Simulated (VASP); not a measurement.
Wanted: the native input for a VASP 6.6.1 run.

| Item | Value |
| --- | --- |
| Task | single point |
| Functional | PBE |
| Dispersion | D3(BJ) |
| Potentials or basis | VASP PAW PBE potentials, release 64 (La, Se, I) |
| Cutoff | 520 eV |
| k mesh | 9 × 9 × 1 |
| Occupations | gaussian, width 0.02 eV |
| Spin | no spin polarisation |
| Dipole correction | yes |
| Further INCAR settings | ALGO = Fast; EDIFF = 1e-06; NBANDS = 19 |

The structure of LaSeI lies in POSCAR:

```
LaSeI
1.0
    4.6066869950      0.0000000000      0.0000000000
   -2.3033434975      3.9895079649      0.0000000000
    0.0000000000      0.0000000000     32.0000000000
La Se I
1 1 1
Direct
    0.0000000000      0.0000000000      0.5091927044
    0.3333333333      0.6666666667      0.5514050104
    0.3333333333      0.6666666667      0.4394022852
```

The cell was built by a generator and needn't be a form met in nature.

The cell isn't the ideal one: biaxial strain +0.070, atoms relaxed.

The input as run:

INCAR

```
SYSTEM = LaSeI
ALGO = Fast ; DIPOL = 0.5 0.5 0.500
EDIFF = 1E-6 ; ENCUT = 520
GGA = PE ; IDIPOL = 3
ISIF = 2 ; ISMEAR = 0
IVDW = 12 ; LASPH = .TRUE.
LCHARG = .TRUE. ; LDIPOL = .TRUE.
LELF = .TRUE. ; LREAL = .FALSE.
LVACPOTAV = .TRUE. ; LVHAR = .TRUE.
LWAVE = .FALSE. ; NBANDS = 19
NELM = 80 ; PREC = Accurate
SIGMA = 0.02
```

KPOINTS

```
k-points
0
G
  9 9 1
  0 0 0
```

Potentials or basis: VASP PAW PBE potentials, release 64 (La, Se, I).

Command:

```console
$ cat potpaw_PBE.64/La/POTCAR potpaw_PBE.64/Se/POTCAR potpaw_PBE.64/I/POTCAR > POTCAR
$ mpirun -np 1 vasp_std > vasp.out
```

It gave:

The largest force is 0.006 eV/Å and the band gap on the k mesh is 2.04 eV, direct. The dispersion energy per atom is -0.195 eV and the ionisation potential of the upper face is 6.42 eV.

Caveat: spin-orbit coupling is left out, which moves the levels of the heavy elements.

It took 6.7 min on 1 thread of Intel(R) Xeon(R) 6975P-C (Granite Rapids), on a shared host, peak memory 0.79 GiB.
